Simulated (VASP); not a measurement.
**MoS2: structure and properties in VASP**

Wanted: the relaxed cell of MoS2 and its properties. The steps: full relaxation (r2SCAN + rVV10), second relaxation, single point with fields (r2SCAN + rVV10), bands along the symmetry lines (r2SCAN + rVV10), total and projected DOS (r2SCAN + rVV10) and zone-centre phonons (r2SCAN + rVV10). The start is a cell from a database of measured crystal structures.

Program: VASP 6.6.1. Level of theory: r2SCAN with rVV10; plane waves and PAW (Mo_sv, S). Results are calculated unless marked as measured.

**1. The structure**

Before any relaxation, the start is as follows. The structure is trigonal, space group R3m (No. 160). Conventional cell: a = 3.160 Å, b = 3.160 Å, c = 18.450 Å, α = 90.00°, β = 90.00°, γ = 120.00°. Nearest to Mo lie 6 S at 2.39 Å. Nearest to S lie 3 Mo at 2.39 Å. Nearest to S lie 3 Mo at 2.39 Å. Farther neighbours and most contacts between anions are not listed.

**2. Full relaxation (r2SCAN + rVV10)**

The start need not lie at this functional's minimum. ISIF = 3 frees volume, shape and positions, and EDIFFG sets the threshold on forces and stress at which the search stops. r2SCAN adds the kinetic-energy density, costs more than a GGA and is run with LASPH. LUSE_VDW switches on a nonlocal correlation term for dispersion.

Input file INCAR:

```
SYSTEM = MoS2
PREC = Accurate
ENCUT = 400
EDIFF = 1E-06
NELM = 100
ISMEAR = 0
SIGMA = 0.05
LREAL = .FALSE.
ALGO = Normal
METAGGA = R2SCAN
LUSE_VDW = .TRUE.
IVDW_NL = 2
BPARAM = 11.95
CPARAM = 0.0093
LASPH = .TRUE.
NBANDS = 19
LORBIT = 11
LWAVE = .FALSE.
LCHARG = .FALSE.
KPAR = 2
IBRION = 2
NSW = 60
ISIF = 3
EDIFFG = -0.01
```

Input file POSCAR:

```
MoS2
1.0
    1.5800000000      2.7366402759      0.0000000000
   -1.5800000000      2.7366402759      0.0000000000
    0.0000000000     -1.8244268506      6.1500000000
Mo S
1 2
Direct
    0.0000000000      0.0000000000      0.0000000000
    0.2500000000      0.2500000000      0.7500000000
    0.4170000000      0.4170000000      0.2510000000
```

Input file KPOINTS:

```
Automatic mesh
0
Gamma
7 7 7
0 0 0
```

Potentials, in the order of the species: Mo_sv and S (PBE family, release 64).

Run with:

```console
$ mpirun -np 2 vasp_std
```

What it wrote:

```text
[banner, memory and clock lines left out]
running    2 mpi-ranks, on    1 nodes
 distrk:  each k-point on    1 cores,    2 groups
 distr:  one band on    1 cores,    1 groups

 POSCAR found type information on POSCAR MoS
 POSCAR found :  2 types and       3 ions
|                                                                             |
|               ----> ADVICE to this user running VASP <----                  |
|                                                                             |
|     You have switched on vdW-DFT.                                           |
|     This routine was written and supplied by Jiri Klimes. We recommend      |
|     that you carefully read and cite the following publications:            |
|       J. Klimes, D.R. Bowler, A. Michelides                                 |
|          J. Phys.: Cond Matt. 22 022201 (2010)                              |
|       J. Klimes, D.R. Bowler, A. Michelides                                 |
|          Phys. Rev. B. 83, 195131 (2011)                                    |
|     and references therein.                                                 |
|                                                                             |

|                                                                             |
|               ----> ADVICE to this user running VASP <----                  |
|                                                                             |
|     You enforced a specific xc type in the INCAR file but a different       |
|     [... a line on the potential file left out ...]
|     I HOPE YOU KNOW WHAT YOU ARE DOING!                                     |
|                                                                             |

 LDA part: xc-table for (None), standard interpolation
 POSCAR, INCAR and KPOINTS ok, starting setup
 FFT: planning ... GRIDC
 FFT: planning ... GRID_SOFT
 FFT: planning ... GRID
 WAVECAR not read
 entering main loop
       N       E                     dE             d eps       ncg     rms          rms(c)
Total rVV10 correction in eV:      0.4607812    26.9334324
Total rVV10 correction in eV:      0.4607812    26.9334324
DAV:   1     0.121585009343E+03    0.12159E+03   -0.12097E+04  1712   0.109E+03
DAV:   2    -0.486947940039E+02   -0.17028E+03   -0.16700E+03  2186   0.298E+02
DAV:   3    -0.541189046752E+02   -0.54241E+01   -0.53862E+01  2006   0.503E+01
DAV:   4    -0.541756547369E+02   -0.56750E-01   -0.56721E-01  2124   0.558E+00
DAV:   5    -0.541763086043E+02   -0.65387E-03   -0.65384E-03  2007   0.566E-01    0.284E+01
Total rVV10 correction in eV:      0.4596718    26.9334317
Total rVV10 correction in eV:      0.4596718    26.9334317
DAV:   6    -0.446959032221E+02    0.94804E+01   -0.11026E+01  1805   0.266E+01    0.919E+00
Total rVV10 correction in eV:      0.4614688    26.9334317
Total rVV10 correction in eV:      0.4614688    26.9334317
DAV:   7    -0.445625138010E+02    0.13339E+00   -0.20398E+00  1751   0.914E+00    0.534E+00
Total rVV10 correction in eV:      0.4659963    26.9334317
Total rVV10 correction in eV:      0.4659963    26.9334317
DAV:   8    -0.445370054803E+02    0.25508E-01   -0.39013E-01  1913   0.399E+00    0.233E+00
Total rVV10 correction in eV:      0.4698035    26.9334317
Total rVV10 correction in eV:      0.4698035    26.9334317
DAV:   9    -0.445393340176E+02   -0.23285E-02   -0.35912E-02  1886   0.133E+00    0.360E-01
Total rVV10 correction in eV:      0.4703746    26.9334317
Total rVV10 correction in eV:      0.4703746    26.9334317
DAV:  10    -0.445385202768E+02    0.81374E-03   -0.60558E-03  1897   0.547E-01    0.227E-01
Total rVV10 correction in eV:      0.4707457    26.9334317
Total rVV10 correction in eV:      0.4707457    26.9334317
DAV:  11    -0.445385514031E+02   -0.31126E-04   -0.44937E-04  1905   0.143E-01    0.996E-02
Total rVV10 correction in eV:      0.4708106    26.9334317
Total rVV10 correction in eV:      0.4708106    26.9334317
DAV:  12    -0.445385436832E+02    0.77198E-05   -0.64041E-05  1944   0.562E-02    0.610E-02
Total rVV10 correction in eV:      0.4712153    26.9334317
Total rVV10 correction in eV:      0.4712153    26.9334317
DAV:  13    -0.445385609567E+02   -0.17274E-04   -0.59258E-05  1846   0.668E-02    0.101E-02
Total rVV10 correction in eV:      0.4711981    26.9334317
Total rVV10 correction in eV:      0.4711981    26.9334317
DAV:  14    -0.445385606632E+02    0.29351E-06   -0.17923E-06  1569   0.103E-02
Total rVV10 correction in eV:      0.4712234    26.9334317
Total rVV10 correction in eV:      0.4712234    26.9334317
Total rVV10 correction in eV:      0.4712176    26.9334317
Total rVV10 correction in eV:      0.4712176    26.9334317
   1 F= -.44538561E+02 E0= -.44538561E+02  d E =-.445386E+02
 curvature:   0.00 expect dE= 0.000E+00 dE for cont linesearch  0.000E+00
 trial: gam= 0.00000 g(F)=  0.153E-01 g(S)=  0.470E-01 ort = 0.000E+00 (trialstep = 0.100E+01)
 search vector abs. value=  0.623E-01
 bond charge predicted
       N       E                     dE             d eps       ncg     rms          rms(c)
Total rVV10 correction in eV:      0.4669142    26.9334317
Total rVV10 correction in eV:      0.4669142    26.9334317
DAV:   1    -0.450194835258E+02   -0.48092E+00   -0.13654E+01  1819   0.355E+01    0.728E+00
Total rVV10 correction in eV:      0.4751966    26.9334323
Total rVV10 correction in eV:      0.4751966    26.9334323
DAV:   2    -0.446933825539E+02    0.32610E+00   -0.48916E+00  1770   0.152E+01    0.315E+00
Total rVV10 correction in eV:      0.4795250    26.9334323
Total rVV10 correction in eV:      0.4795250    26.9334323
DAV:   3    -0.445053383194E+02    0.18804E+00   -0.85514E-01  1750   0.477E+00    0.129E+00
Total rVV10 correction in eV:      0.4839477    26.9334323
Total rVV10 correction in eV:      0.4839477    26.9334323
DAV:   4    -0.445026501943E+02    0.26881E-02   -0.79320E-02  1888   0.204E+00    0.322E-01
Total rVV10 correction in eV:      0.4841468    26.9334323
Total rVV10 correction in eV:      0.4841468    26.9334323
DAV:   5    -0.445024410666E+02    0.20913E-03   -0.54907E-03  2172   0.522E-01    0.214E-01
Total rVV10 correction in eV:      0.4843986    26.9334323
Total rVV10 correction in eV:      0.4843986    26.9334323
DAV:   6    -0.445024994985E+02   -0.58432E-04   -0.79720E-04  1909   0.168E-01    0.112E-01
Total rVV10 correction in eV:      0.4845790    26.9334323
Total rVV10 correction in eV:      0.4845790    26.9334323
DAV:   7    -0.445025195753E+02   -0.20077E-04   -0.98862E-05  1960   0.747E-02    0.303E-02
Total rVV10 correction in eV:      0.4846747    26.9334323
Total rVV10 correction in eV:      0.4846747    26.9334323
DAV:   8    -0.445025121495E+02    0.74258E-05   -0.22861E-05  2029   0.264E-02    0.736E-03
Total rVV10 correction in eV:      0.4846864    26.9334323
Total rVV10 correction in eV:      0.4846864    26.9334323
DAV:   9    -0.445025140769E+02   -0.19275E-05   -0.20840E-06  1720   0.856E-03    0.392E-03
Total rVV10 correction in eV:      0.4846937    26.9334323
Total rVV10 correction in eV:      0.4846937    26.9334323
DAV:  10    -0.445025141747E+02   -0.97757E-07   -0.10083E-07  1115   0.208E-03
Total rVV10 correction in eV:      0.4846988    26.9334323
Total rVV10 correction in eV:      0.4846988    26.9334323
Total rVV10 correction in eV:      0.4847000    26.9334323
Total rVV10 correction in eV:      0.4847000    26.9334323
   2 F= -.44502514E+02 E0= -.44502514E+02  d E =0.360465E-01
[... from here on, the cycles between the ionic steps are left out ...]
   3 F= -.44548008E+02 E0= -.44548008E+02  d E =-.944755E-02
   4 F= -.44548010E+02 E0= -.44548010E+02  d E =-.944919E-02
   5 F= -.44548061E+02 E0= -.44548061E+02  d E =-.515064E-04
   6 F= -.44548061E+02 E0= -.44548061E+02  d E =-.515998E-04
   7 F= -.44548089E+02 E0= -.44548089E+02  d E =-.274022E-04
   8 F= -.44548089E+02 E0= -.44548089E+02  d E =-.274247E-04
   9 F= -.44548111E+02 E0= -.44548111E+02  d E =-.218542E-04
  10 F= -.44548129E+02 E0= -.44548129E+02  d E =-.400185E-04
  11 F= -.44548162E+02 E0= -.44548162E+02  d E =-.329447E-04
  12 F= -.44548190E+02 E0= -.44548190E+02  d E =-.611291E-04
 curvature:  -1.87 expect dE=-0.469E-04 dE for cont linesearch -0.169E-05
 ZBRENT: interpolating
 opt :   1.0938  next Energy=   -44.548191 (dE=-0.625E-04)
 bond charge predicted
       N       E                     dE             d eps       ncg     rms          rms(c)
Total rVV10 correction in eV:      0.4734517    26.9334320
Total rVV10 correction in eV:      0.4734517    26.9334320
DAV:   1    -0.445482110354E+02   -0.21378E-04   -0.88252E-04  1672   0.251E-01    0.383E-02
Total rVV10 correction in eV:      0.4735049    26.9334320
Total rVV10 correction in eV:      0.4735049    26.9334320
DAV:   2    -0.445481977268E+02    0.13309E-04   -0.18731E-04  1741   0.965E-02    0.219E-02
Total rVV10 correction in eV:      0.4735287    26.9334320
Total rVV10 correction in eV:      0.4735287    26.9334320
DAV:   3    -0.445481926907E+02    0.50361E-05   -0.21153E-05  1786   0.259E-02    0.797E-03
Total rVV10 correction in eV:      0.4735525    26.9334320
Total rVV10 correction in eV:      0.4735525    26.9334320
DAV:   4    -0.445481923963E+02    0.29442E-06   -0.29183E-06  1784   0.122E-02
Total rVV10 correction in eV:      0.4735603    26.9334320
Total rVV10 correction in eV:      0.4735603    26.9334320
Total rVV10 correction in eV:      0.4735537    26.9334320
Total rVV10 correction in eV:      0.4735537    26.9334320
  13 F= -.44548192E+02 E0= -.44548192E+02  d E =-.634983E-04
 curvature:  -1.54 expect dE=-0.272E-04 dE for cont linesearch -0.147E-06
 trial: gam= 0.30495 g(F)=  0.816E-05 g(S)=  0.949E-05 ort =-0.576E-05 (trialstep = 0.495E+00)
 search vector abs. value=  0.466E-04
 reached required accuracy - stopping structural energy minimisation
```

Elapsed: 15 min, on 2 MPI ranks of AMD EPYC 7R43, shared host; peak memory 0.53 GiB; 27 min of CPU time.

Lines that name or quote the potential files are left out of all logs, and their timing lines are given in words.

Parts of OUTCAR (step 2):

```text
ion  position               nearest neighbor table
   1  0.000  0.000  0.000-   2 2.39   2 2.39   2 2.39   3 2.39   3 2.39   3 2.39
   2  0.250  0.250  0.750-   1 2.39   1 2.39   1 2.39
   3  0.417  0.417  0.251-   1 2.39   1 2.39   1 2.39

  LATTYP: Found a trigonal (rhomboedric) cell.
 ALAT       =     6.4149071181
 COS(alpha) =     0.8786713335

 Subroutine GETGRP returns: Found  6 space group operations
 (whereof  6 operations were pure point group operations)

The static configuration has the point symmetry C_3v.

 Found     44 irreducible k-points:

   k-points           NKPTS =     44   k-points in BZ     NKDIM =     44   number of bands    NBANDS=     19

   dimension x,y,z NGX =    24 NGY =   24 NGZ =   42
   dimension x,y,z NGXF=    48 NGYF=   48 NGZF=   84

   ENCUT  =  400.0 eV  29.40 Ry    5.42 a.u.   5.15  5.15 10.46*2*pi/ulx,y,z

   NELECT =      26.0000    total number of electrons

 k-points in reciprocal lattice and weights: Automatic mesh
   0.00000000  0.00000000  0.00000000       0.003
   0.14285714 -0.00000000 -0.00000000       0.017
   0.28571429  0.00000000 -0.00000000       0.017
   0.42857143  0.00000000  0.00000000       0.017
   0.14285714  0.14285714 -0.00000000       0.017
   0.28571429  0.14285714 -0.00000000       0.035
   0.42857143  0.14285714  0.00000000       0.035
  -0.42857143  0.14285714  0.00000000       0.035
  -0.28571429  0.14285714  0.00000000       0.035
[...]
0.00000000  0.00000000  0.42857143       0.006
   0.14285714 -0.00000000  0.42857143       0.017

 average (electrostatic) potential at core
       1 -80.1060       2 -87.5450       3 -87.5494

 E-fermi :   7.7761

 k-point     1 :       0.0000    0.0000    0.0000
  band No.  band energies     occupation
    ...
      9       3.8417      2.00000
     10       4.9767      2.00000
     11       4.9767      2.00000
     12       6.0462      2.00000
     13       6.1958      2.00000
     14       9.5336      0.00000
     15       9.5336      0.00000
     16       9.9110      0.00000
     17       9.9110      0.00000
     18      13.3682      0.00000
    ...

 k-point     2 :       0.1429   -0.0000   -0.0000
  band No.  band energies     occupation
    ...
      9       4.0647      2.00000
     10       4.1641      2.00000
     11       4.5234      2.00000
     12       6.0363      2.00000
     13       6.2833      2.00000
     14       9.1135      0.00000
     15       9.5629      0.00000
     16       9.6028      0.00000
     17      10.0095      0.00000
     18      14.6203      0.00000
    ...

 k-point     3 :       0.2857    0.0000   -0.0000
  band No.  band energies     occupation
    ...
      9       2.7981      2.00000
     10       3.7543      2.00000
     11       4.9249      2.00000
     12       5.4370      2.00000
     13       5.6776      2.00000
     14       8.7585      0.00000
     15       9.1564      0.00000
     16      10.3955      0.00000
     17      10.6788      0.00000
     18      15.1306      0.00000
    ...

  Total        0.0167118      0.0167118      0.0055966      0.0000000     -0.0000000      0.0000000
  in kB        0.4979296      0.4979296      0.1667516      0.0000000     -0.0000000      0.0000000
  external PRESSURE =       0.3875369 kB  Pullay stress =       0.0000000 kB

  energy-cutoff  :      400.00
  volume of cell :       53.77
      direct lattice vectors                 reciprocal lattice vectors
     1.587311372  2.749303943 -0.000000000     0.314998058  0.181864214  0.054103774
    -1.587311372  2.749303943 -0.000000000    -0.314998058  0.181864214  0.054103774
    -0.000000000 -1.832869295  6.160999661     0.000000000  0.000000000  0.162311322

 POSITION                                       TOTAL-FORCE (eV/Angst)
 -----------------------------------------------------------------------------------
     -0.00000      0.00000      0.00194         0.000000     -0.000000     -0.009330
     -0.00000      0.00000      4.60840        -0.000000      0.000000      0.000279
     -0.00000      1.83287      1.55682        -0.000000     -0.000000      0.009051
 -----------------------------------------------------------------------------------
    total drift:                                0.000000     -0.000003     -0.000284

  FREE ENERGIE OF THE ION-ELECTRON SYSTEM (eV)
  ---------------------------------------------------
  free  energy   TOTEN  =       -44.5481923963 eV

  energy  without entropy=      -44.5481923963  energy(sigma->0) =      -44.54819240

 reached required accuracy - stopping structural energy minimisation

 total charge
# of ion       s       p       d       tot
------------------------------------------
    1        2.285   6.223   3.911  12.419
    2        1.355   2.361   0.000   3.716
    3        1.355   2.361   0.000   3.717
--------------------------------------------------
tot          4.995  10.946   3.911  19.852

[... 3 further parts left out ...]
```

The gap is read on the k-mesh alone, so it is an upper bound where the band edges lie off the mesh. The PAW data sets were made with PBE, which is usual practice but a small mismatch for other functionals. The run keeps the 6 symmetry operations of its start, so it cannot find a distortion of lower symmetry.

Relaxation path:

| step | energy less that of the first step (eV) | largest force (eV/Å) | pressure (GPa) | volume (Å³) |
| --- | --- | --- | --- | --- |
| 1 | 0.0000 | 0.4342 | 2.94 | 53.18 |
| 2 | 0.0360 | 0.8379 | -5.87 | 55.73 |
| 3 | -0.0094 | 0.0193 | -0.02 | 53.96 |
| 4 | -0.0094 | 0.0203 | 0.00 | 53.95 |
| 5 | -0.0095 | 0.0265 | 0.00 | 53.95 |
| 6 | -0.0095 | 0.0274 | 0.01 | 53.95 |
| 7 | -0.0095 | 0.0108 | -0.11 | 53.96 |
| 8 | -0.0095 | 0.0092 | -0.12 | 53.96 |
| 9 | -0.0095 | 0.0186 | -0.08 | 53.93 |
| 10 | -0.0096 | 0.0328 | -0.01 | 53.88 |
| 11 | -0.0096 | 0.0219 | -0.01 | 53.84 |
| 12 | -0.0096 | 0.0139 | 0.03 | 53.76 |
| 13 | -0.0096 | 0.0093 | 0.04 | 53.77 |

| conventional cell, symmetrised | before | after | change |
| --- | --- | --- | --- |
| a (Å) | 3.160 | 3.175 | +0.5 % |
| b (Å) | 3.160 | 3.175 | +0.5 % |
| c (Å) | 18.450 | 18.483 | +0.2 % |
| volume (Å³/atom) | 17.73 | 17.92 | +1.1 % |

The atoms that moved most (Å, as changes of fractional coordinates times the final cell):

| atom | dx | dy | dz | length |
| --- | --- | --- | --- | --- |
| S2 | 0.000 | 0.000 | -0.012 | 0.012 |
| S3 | 0.000 | 0.000 | 0.010 | 0.010 |

The relaxed structure:

```
Mo S
1.0
     1.58731    2.74930    0.00000
    -1.58731    2.74930    0.00000
     0.00000   -1.83287    6.16100
Mo S
1 2
Cartesian
  0.0000 0.0000 0.0019
  0.0000 0.0000 4.6084
  0.0000 1.8329 1.5568
```

This step gave:

```
electrons                       : 26
bands                           : 19
irreducible k-points            : 44
symmetry operations             : 6
free energy (TOTEN)             : -44.55 eV
Fermi energy                    : 7.776 eV
pressure                        : 0.03875 GPa
metallic                        : no
valence top at k                : 0, 0, 0.4286
conduction bottom at k          : -0.1429, 0.1429, 0
least direct gap at k           : -0.2857, 0.2857, 0
SCF cycles over all ionic steps : 79
gap on the k-mesh               : 1.155 eV
least direct gap on the k-mesh  : 2.233 eV
```

It ends with a largest force of 0.009 eV/Å and a pressure of 0.04 GPa. The volume lies +1.1 % from that of the database's start.

(Part 1 of 4 ends here.)

[Lines on the potential files, build, host, timing and source positions are cut from VASP's logs without a mark.]

[Logs are printed without paths, hosts, clocks, repeated set-up lines and the standing remarks that a program may print on its own settings, such as how far it seeks lower states.]

[Hosts, paths, dates, database ids (printed as entryN), source tags and the programs' standing remarks are cut or masked in the printed files.]

[A measured line is paired with the nearest computed mode of its activity, which favours agreement.]

[In band tables of VASP the shares of atoms and orbitals are scaled to a sum of 1 inside the atoms' spheres.]
